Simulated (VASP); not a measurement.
Consider the following.

```
CELL_PARAMETERS angstrom
      3.90313     0.00000     0.00000
     -1.95157     3.38021     0.00000
      0.00000     0.00000     6.44437
ATOMIC_POSITIONS crystal
  Si 0.66667 0.33333 0.87460
  Si 0.33333 0.66667 0.37460
  Ge 0.66667 0.33333 0.50040
  Ge 0.33333 0.66667 0.00040
```

Level of theory: r2SCAN meta-GGA, VASP's PBE PAW potentials (set 64) (plane waves; VASP). Run with 400 eV cut-off, 7×7×4 Γ-centred mesh, tetrahedra with Blöchl corrections, potentials Si Ge_d.

The job: SiGe (space group P6_3mc), 4 atoms, r2SCAN, static run, 400 eV, 7×7×4 Γ-centred mesh, then bands along nine high-symmetry segments of 6 points each. Roughly how much core time does it take on a busy server core?

About 5 core-minutes (one run on a shared machine, a rough figure). The time includes the bands along the lines. The mesh had 24 irreducible k-points, and the run had 22 bands, up to 1557 plane waves and 28 electronic steps.

The structure comes from a computed database's SiGe entry (P6_3mc); how it stands against other phases isn't given here. It was relaxed first.
